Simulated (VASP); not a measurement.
OSZICAR of a VASP run on SrTe (rock salt):

OSZICAR:
```
       N       E                     dE             d eps       ncg     rms          rms(c)
DAV:   1     0.650595680512E+02    0.65060E+02   -0.61981E+03   384   0.948E+02
DAV:   2    -0.412755439891E+01   -0.69187E+02   -0.64947E+02   472   0.188E+02
DAV:   3    -0.817494715430E+01   -0.40474E+01   -0.40171E+01   564   0.415E+01
DAV:   4    -0.836261366141E+01   -0.18767E+00   -0.18757E+00   592   0.830E+00
DAV:   5    -0.836489687963E+01   -0.22832E-02   -0.22831E-02   524   0.944E-01    0.145E+01
DAV:   6    -0.826179258900E+01    0.10310E+00   -0.20541E-01   480   0.258E+00    0.874E+00
DAV:   7    -0.826643620689E+01   -0.46436E-02   -0.23133E-01   536   0.308E+00    0.965E-01
DAV:   8    -0.826573467641E+01    0.70153E-03   -0.27399E-02   472   0.808E-01    0.273E-01
DAV:   9    -0.826600434127E+01   -0.26966E-03   -0.93528E-04   500   0.238E-01    0.857E-02
DAV:  10    -0.826621901729E+01   -0.21468E-03   -0.17699E-04   456   0.936E-02    0.182E-02
DAV:  11    -0.826624506771E+01   -0.26050E-04   -0.29132E-05   488   0.363E-02    0.263E-02
DAV:  12    -0.826624589880E+01   -0.83108E-06   -0.20281E-06   504   0.829E-03
   1 F= -.82662459E+01 E0= -.82662459E+01  d E =-.826625E+01
```

Problem. Which electronic solver shows in the log?

Solution. It is blocked Davidson (ALGO = Normal, or the opening steps of other solvers). The INCAR had ALGO = Normal.

Problem. Can the final energy be trusted as converged?

Solution. Self-consistency was reached. It stopped with EDIFF = 1E-6, NELM = 100, NSW = 60 and EDIFFG = -0.01 after 1 ionic step (PBE GGA, plane waves, VASP's PBE PAW potentials (set 64)).

The compound is SrTe in the rock salt structure. It was relaxed first. The start is the result of an earlier pass.
